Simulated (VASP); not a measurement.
Here is the system:

```cif
data_Se2Zr
_chemical_formula_sum 'Zr1 Se2'
_space_group_name_H-M_alt 'P-3m1'
_space_group_IT_number 164
_space_group_name_Hall '-P 3 2"'
_cell_length_a 3.80280
_cell_length_b 3.80280
_cell_length_c 6.72561
_cell_angle_alpha 90.000
_cell_angle_beta 90.000
_cell_angle_gamma 120.000
loop_
_atom_site_label
_atom_site_type_symbol
_atom_site_symmetry_multiplicity
_atom_site_Wyckoff_symbol
_atom_site_fract_x
_atom_site_fract_y
_atom_site_fract_z
_atom_site_occupancy
Zr1 Zr 1 a 0.00000 0.00000 0.00000 1
Se1 Se 2 d 0.33333 0.66667 0.23507 1
```

Calculation: PBE GGA, VASP's PBE PAW potentials (set 64) (plane waves; VASP). Numerical set-up: 480 eV cut-off, 8×8×4 Γ-centred mesh, Gaussian smearing of 0.050 eV, potentials Zr_sv Se.

Without a dispersion term in the relaxation, distances and binding between the weakly bound layers, chains or molecules are unreliable, and so is what depends on them.

Each relaxation starts from this cell; other phases were not tried. The cell is not quite at zero pressure: a compressive stress of 0.16 GPa remains along the soft c axis, so the full shrinkage from zero pressure is larger than the changes below, which matters most at 1 GPa.

**Question.** The cell is relaxed at 1 GPa. What happens?

**Answer.** The volume per atom goes from 28.08 to 25.96 Å³ (-7.5 %), and the cell becomes a = b = 3.776 Å, c = 6.305 Å, α = β = 90.00°, γ = 120.00°, space group P-3m1.

**Question.** The cell is relaxed at 30 GPa. What happens?

**Answer.** The volume per atom goes from 28.08 to 17.92 Å³ (-36.2 %), and the cell becomes a = b = 3.3532 Å, c = 5.5211 Å, α = β = 90.00°, γ = 120.00°, space group P-3m1.

Failed runs are left out, and for metals the shear rows, which the mesh's noise covers.

The compound is ZrSe2 in the 1T layered structure.
